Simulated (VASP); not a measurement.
# Tl3Ga (Pm-3m) in VASP: single point with PBE

Aim: the single point of Tl3Ga with PBE.

Everything below comes from runs of VASP 6.6.1. Logs are shortened: lines on timing, memory, paths and dates and some standing lists are left out, and cuts for length are marked.

## 1. The cell of the first run

Symmetry: Pm-3m, No. 221, cubic system. Conventional cell: a = 5.355 Å, b = 5.355 Å, c = 5.355 Å, α = 90.00°, β = 90.00°, γ = 90.00°. Tl (site symmetry 4/mmm) has 8 Tl at 3.79 Å and 4 Ga at 3.79 Å within 5.0 Å. Ga (site symmetry m-3m) has 12 Tl at 3.79 Å within 5.0 Å.

## 2. Single point, PBE

File INCAR:

```
SYSTEM = Tl3Ga
ALGO     = Normal         ! electronic algorithm
EDIFF    = 1E-6           ! SCF threshold, eV
ENCUT    = 500            ! plane-wave cutoff, eV
GGA      = PE             ! functional
GGA_COMPAT= .False.      
ISIF     = 2              ! what is computed and relaxed
ISMEAR   = 0              ! smearing method
LASPH    = .True.         ! aspherical terms in the spheres
LCHARG   = .False.        ! write CHGCAR
LREAL    = .False.        ! projectors in reciprocal space
LWAVE    = .False.        ! write WAVECAR
NBANDS   = 34             ! bands
NELM     = 120            ! most SCF steps
PREC     = Accurate       ! precision mode
SIGMA    = 0.0205         ! smearing width, eV
```

File KPOINTS:

```
k-points
0
Gamma
  4 4 4
  0 0 0
```

File POSCAR:

```
Tl3Ga
1.0
    5.3550150000      0.0000000000      0.0000000000
    0.0000000000      5.3550150000      0.0000000000
    0.0000000000      0.0000000000      5.3550150000
Tl Ga
3 1
Direct
    0.0000000000      0.5000000000      0.5000000000
    0.5000000000      0.0000000000      0.5000000000
    0.5000000000      0.5000000000      0.0000000000
    0.0000000000      0.0000000000      0.0000000000
```

Potentials or basis: VASP PAW PBE potentials, release 64 (Tl_d, Ga_d).

Run with:

```bash
$ cat potpaw_PBE.64/Tl_d/POTCAR potpaw_PBE.64/Ga_d/POTCAR > POTCAR
$ mpirun -np 1 vasp_std > vasp.out
```

OUTCAR:

```text
SYSTEM = Tl3Ga
   EDIFF = 1E-6
   ENCUT = 500
   GGA = PE
   ISIF = 2
   ISMEAR = 0
   LASPH = .True.
   LREAL = .False.
   NELM = 120
   PREC = Accurate

 ion  position               nearest neighbor table
   1  0.000  0.500  0.500-   2 3.79   3 3.79   3 3.79   2 3.79   2 3.79   3 3.79   3 3.79   2 3.79

   2  0.500  0.000  0.500-   1 3.79   3 3.79   3 3.79   1 3.79   3 3.79   3 3.79   1 3.79   1 3.79

   3  0.500  0.500  0.000-   1 3.79   2 3.79   1 3.79   2 3.79   2 3.79   2 3.79   1 3.79   1 3.79

   4  0.000  0.000  0.000-

  LATTYP: Found a simple cubic cell.
 ALAT       =     5.3550150000

  Lattice vectors:

 A1 = (   5.3550150000,   0.0000000000,   0.0000000000)
 A2 = (   0.0000000000,   5.3550150000,   0.0000000000)
 A3 = (   0.0000000000,   0.0000000000,   5.3550150000)

Analysis of symmetry for initial positions (statically):
=====================================================================
 Subroutine PRICEL returns:
 Original cell was already a primitive cell.

 Routine SETGRP: Setting up the symmetry group for a
 simple cubic supercell.

 Subroutine GETGRP returns: Found 48 space group operations
 (whereof 48 operations were pure point group operations)
 out of a pool of 48 trial point group operations.

The static configuration has the point symmetry O_h .

Analysis of symmetry for dynamics (positions and initial velocities):
=====================================================================
 Subroutine PRICEL returns:
 Original cell was already a primitive cell.

 Routine SETGRP: Setting up the symmetry group for a
 simple cubic supercell.

 Subroutine GETGRP returns: Found 48 space group operations
 (whereof 48 operations were pure point group operations)
 out of a pool of 48 trial point group operations.

The dynamic configuration has the point symmetry O_h .

 Subroutine INISYM returns: Found 48 space group operations
 (whereof 48 operations are pure point group operations),
 and found     1 'primitive' translations

----------------------------------------------------------------------------------------

                                     Primitive cell

  volume of cell :     153.5614

  direct lattice vectors                    reciprocal lattice vectors
     5.355015000  0.000000000  0.000000000     0.186740840  0.000000000  0.000000000
     0.000000000  5.355015000  0.000000000     0.000000000  0.186740840  0.000000000
     0.000000000  0.000000000  5.355015000     0.000000000  0.000000000  0.186740840

  length of vectors
     5.355015000  5.355015000  5.355015000     0.186740840  0.186740840  0.186740840

  position of ions in fractional coordinates (direct lattice)
     0.000000000  0.500000000  0.500000000
     0.500000000  0.000000000  0.500000000
     0.500000000  0.500000000  0.000000000
     0.000000000  0.000000000  0.000000000

  ion indices of the primitive-cell ions
   primitive index   ion index
                 1           1
                 2           2
                 3           3
                 4           4

----------------------------------------------------------------------------------------

 KPOINTS: k-points

Automatic generation of k-mesh.
 Grid dimensions read from file:
 generate k-points for:    4    4    4

 Generating k-lattice:

  Cartesian coordinates                     Fractional coordinates (reciprocal lattice)
     0.046685210  0.000000000  0.000000000     0.250000000  0.000000000  0.000000000
     0.000000000  0.046685210  0.000000000     0.000000000  0.250000000  0.000000000
     0.000000000  0.000000000  0.046685210     0.000000000  0.000000000  0.250000000

  Length of vectors
     0.046685210  0.046685210  0.046685210

  Shift w.r.t. Gamma in fractional coordinates (k-lattice)
     0.000000000  0.000000000  0.000000000

 Subroutine IBZKPT returns following result:
 ===========================================

 Found     10 irreducible k-points:

 Following reciprocal coordinates:
            Coordinates               Weight
  0.000000  0.000000  0.000000      1.000000
  0.250000  0.000000  0.000000      6.000000
  0.500000  0.000000  0.000000      3.000000
  0.250000  0.250000  0.000000     12.000000
  0.500000  0.250000  0.000000     12.000000
  0.500000  0.500000  0.000000      3.000000
  0.250000  0.250000  0.250000      8.000000
  0.500000  0.250000  0.250000     12.000000
  0.500000  0.500000  0.250000      6.000000
  0.500000  0.500000  0.500000      1.000000
   k-points           NKPTS =     10   k-points in BZ     NKDIM =     10   number of bands    NBANDS=     34
   number of dos      NEDOS =    301   number of ions     NIONS =      4
   total plane-waves  NPLWV =  64000
   dimension x,y,z NGX =    40 NGY =   40 NGZ =   40
   dimension x,y,z NGXF=    80 NGYF=   80 NGZF=   80
   ions per type =               3   1
   NGX,Y,Z   is equivalent  to a cutoff of  12.42, 12.42, 12.42 a.u.
   NGXF,Y,Z  is equivalent  to a cutoff of  24.84, 24.84, 24.84 a.u.
 SYSTEM =  Tl3Ga
   PREC   = accura    normal or accurate (medium, high low for compatibility)
   ISTART =      0    job   : 0-new  1-cont  2-samecut
   ICHARG =      2    charge: 1-file 2-atom 10-const
   ISPIN  =      1    spin polarized calculation?
   LNONCOLLINEAR =      F non collinear calculations
   LSORBIT =      F    spin-orbit coupling
   LASPH  =      T    aspherical Exc in radial PAW
   ENCUT  =  500.0 eV  36.75 Ry    6.06 a.u.   9.76  9.76  9.76*2*pi/ulx,y,z
   NELM   =    120;   NELMIN=  2; NELMDL= -5     # of ELM steps
   EDIFF  = 0.1E-05   stopping-criterion for ELM
   LREAL  =      F    real-space projection
   EDIFFG = 0.1E-04   stopping-criterion for IOM
   NSW    =      0    number of steps for IOM
   IBRION =     -1    ionic relax: 0-MD 1-quasi-New 2-CG
   NFREE  =      0    steps in history (QN), initial steepest desc. (CG)
   ISIF   =      2    stress and relaxation
   ISYM   =      2    0-nonsym 1-usesym 2-fastsym
   POTIM  = 0.5000    time-step for ionic-motion
   TEBEG  =    0.0;   TEEND  =   0.0 temperature during run
   PSTRESS=    0.0 pullay stress
   NELECT =      52.0000    total number of electrons
   NUPDOWN=      -1.0000    fix difference up-down
   EMIN   =  10.00;   EMAX   =-10.00  energy-range for DOS
   EFERMI =   0.00;   METHOD = LEGACY
   ISMEAR =     0;   SIGMA  =   0.02  broadening in eV -4-tet -1-fermi 0-gaus
   EFERMI_NEDOS =   21; number of points for ismear=-14 and -15
   IALGO  =     38    algorithm
   IMIX   =      4    mixing-type and parameters
     AMIX     =   0.40;   BMIX     =  1.00
     AMIX_MAG =   1.60;   BMIX_MAG =  1.00
  volume/ion in A,a.u.               =      38.39       259.07
  Fermi-wavevector in a.u.,A,eV,Ry     =   1.141078  2.156324 17.715582  1.302059
  Thomas-Fermi vector in A             =   2.277779
   LORBIT       =      0    0 simple, 1 ext, 2 COOP (PROOUT), +10 PAW based schemes
   GGA     = PE    functional components
   LHFCALC =     F    Hartree Fock is set to
   AEXX    =    0.0000 exact exchange contribution
   IVDW    =     0    specifies the selected vdW correction
   LEPSILON=     F    determine dielectric tensor
   LRPA    =     F    only Hartree local field effects (RPA)
 non-spin polarized calculation
 Gauss-broadening in eV      SIGMA  =   0.02
  energy-cutoff  :      500.00
  volume of cell :      153.56
 maximum number of plane-waves:      3948
 NGX is ok and might be reduce to    40
   NGX = 19   NGY = 19   NGZ = 19

 number of electron      52.0000033 magnetization

 Free energy of the ion-electron system (eV)
  ---------------------------------------------------
  ext. energy  EPLUGINS =         0.00000000
  ---------------------------------------------------
  free energy    TOTEN  =        -8.49817356 eV

  energy without entropy =       -8.49723791  energy(sigma->0) =       -8.49770573

 E-fermi :   3.5649     XC(G=0):  -8.5822

 val. band max:        3.3113136372   @ k =   0.5000   0.2500   0.0000
 cond. band min:       3.5868513908   @ k =   0.2500   0.2500   0.0000
 fundamental gap:      0.2755377536
 Fermi energy:         3.5648548045

 k-point     1 :       0.0000    0.0000    0.0000
  band No.  band energies     occupation
      1     -11.7632      2.00000
      2     -11.7632      2.00000
      3     -11.7632      2.00000
      4     -11.7628      2.00000
      5     -11.7628      2.00000
      6      -8.2947      2.00000
[... 26 lines left out ...]
     33       6.7848      0.00000
     34       9.1653      0.00000

 k-point     2 :       0.2500    0.0000    0.0000
  band No.  band energies     occupation
      1     -11.7632      2.00000
      2     -11.7630      2.00000
      3     -11.7630      2.00000
      4     -11.7626      2.00000
      5     -11.7621      2.00000
      6      -8.2879      2.00000
[... 26 lines left out ...]
     33       6.9120      0.00000
     34       8.8897      0.00000

 k-point     3 :       0.5000    0.0000    0.0000
  band No.  band energies     occupation
      1     -11.7631      2.00000
      2     -11.7629      2.00000
      3     -11.7629      2.00000
      4     -11.7624      2.00000
      5     -11.7615      2.00000
      6      -8.2805      2.00000
[... 26 lines left out ...]
     33       7.7935      0.00000
     34       7.7935      0.00000
[... 186 lines left out ...]
 k-point     9 :       0.5000    0.5000    0.2500
  band No.  band energies     occupation
      1     -11.7637      2.00000
      2     -11.7633      2.00000
      3     -11.7633      2.00000
      4     -11.7615      2.00000
      5     -11.7609      2.00000
      6      -8.2108      2.00000
[... 26 lines left out ...]
     33       8.8551      0.00000
     34       8.8552      0.00000

 k-point    10 :       0.5000    0.5000    0.5000
  band No.  band energies     occupation
      1     -11.7638      2.00000
      2     -11.7638      2.00000
      3     -11.7638      2.00000
      4     -11.7610      2.00000
      5     -11.7610      2.00000
      6      -8.2254      2.00000
[... 26 lines left out ...]
     33       9.5903      0.00000
     34       9.7329      0.00000

------------------------ aborting loop because EDIFF is reached ----------------------------------------

  FORCE on cell =-STRESS in cart. coord.  units (eV):
  Direction    XX          YY          ZZ          XY          YZ          ZX
  --------------------------------------------------------------------------------------
  -------------------------------------------------------------------------------------
  Total       -4.0120410     -4.0120410     -4.0120410      0.0000000     -0.0000000     -0.0000000
  in kB      -41.8594842    -41.8594842    -41.8594842      0.0000000     -0.0000000     -0.0000000
  external PRESSURE =     -41.8594842 kB  Pullay stress =       0.0000000 kB

 VOLUME and BASIS-vectors are now :
 -----------------------------------------------------------------------------
  energy-cutoff  :      500.00
  volume of cell :      153.56
      direct lattice vectors                 reciprocal lattice vectors
     5.355015000  0.000000000  0.000000000     0.186740840  0.000000000  0.000000000
     0.000000000  5.355015000  0.000000000     0.000000000  0.186740840  0.000000000
     0.000000000  0.000000000  5.355015000     0.000000000  0.000000000  0.186740840

 POSITION                                       TOTAL-FORCE (eV/Angst)
 -----------------------------------------------------------------------------------
      0.00000      2.67751      2.67751         0.000000      0.000000      0.000000
      2.67751      0.00000      2.67751         0.000000      0.000000      0.000000
      2.67751      2.67751      0.00000         0.000000      0.000000      0.000000
      0.00000      0.00000      0.00000         0.000000      0.000000      0.000000
 -----------------------------------------------------------------------------------
    total drift:                               -0.000000     -0.000000     -0.000000

  FREE ENERGIE OF THE ION-ELECTRON SYSTEM (eV)
  ---------------------------------------------------
  free  energy   TOTEN  =        -8.4981735568 eV

  energy  without entropy=       -8.4972379064  energy(sigma->0) =       -8.49770573
```

Run time: 26 s. Hardware: 1 thread of Intel Xeon 8481C, shared host; peak memory 0.26 GiB.

Results:

| Quantity | Value |
| --- | --- |
| Free energy | -8.4982 eV |
| Pressure | -4.2 GPa |
| Band gap on the k mesh | zero (bands 26 and 27 overlap by 2.39 eV) |

Caveat: the cell stands under tension; spin-orbit coupling is left out, which moves the levels of the heavy elements.

The gap in the log of VASP goes by the Fermi energy; the results here count the filled bands.